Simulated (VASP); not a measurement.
A 62-atom supercell of SiC (zinc blende) holds Si vacancy with a neighbouring C vacancy in charge state -2. It is relaxed twice, once without spin polarisation (closed shell, 0 μB) and once with spin polarisation and the total moment held at 2 μB. An open-shell state of 0 μB was not tried. Computed with PBE GGA, VASP's PBE PAW potentials (set 64) (plane waves; VASP). Numerical set-up: PREC = Normal, LREAL = Auto, ISYM = 0, NELECT = 250.0, EDIFF = 1E-5, 400 eV cut-off, 1×1×1 Γ-centred mesh, Gaussian smearing of 0.050 eV, potentials Si C.

The cell is charged, with a uniform compensating background. The supercell is sampled at Γ alone, which is coarse: total energies, pressure and levels can be off, energies of defects by several tenths of an eV.

Q: Which spin state lies lower, and by how much?

A: The state with 0 μB lies lower, by 0.11 eV.

The cell is a supercell with a defect, built from SiC (zinc blende).
